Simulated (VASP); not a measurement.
A convergence study with VASP on Pt (fcc): one setting is varied, all else stays as given below, so the limit is that of these other settings. Each run relaxes cell and ions from the cell shown.

```
Pt
1.0
    0.00000     1.96000     1.96000
    1.96000     0.00000     1.96000
    1.96000     1.96000     0.00000
Pt
1
Direct
  0.00000   0.00000   0.00000
```

These are PBEsol GGA, VASP's PBE PAW potentials (set 64) (plane waves; VASP 6.6.1) values and carry that method's errors. The tightest run used: 550 eV cut-off, 21×21×21 Γ-centred mesh, first-order Methfessel-Paxton smearing of 0.10 eV, potentials Pt.

```
setting     relaxed volume (Å³/atom)  E (eV/atom)  irreducible k-points
----------  ------------------------  -----------  --------------------
2×2×2 mesh                    19.659      -2.9137                     3
3×3×3 mesh                    15.479      -6.3347                     4
4×4×4 mesh                    14.932      -7.0730                     8
5×5×5 mesh                    15.274      -6.6519                    10
6×6×6 mesh                    14.877      -7.0775                    16
```

These are the cheaper rows. Estimate the results at 21×21×21 mesh, and how far the last row shown lies from them.

```csv
quantity,tightest run,last row shown is off by
relaxed volume (Å³/atom),15.009,-0.132
E (eV/atom),-6.9618,-0.1157
```

The compound is Pt in the fcc structure.
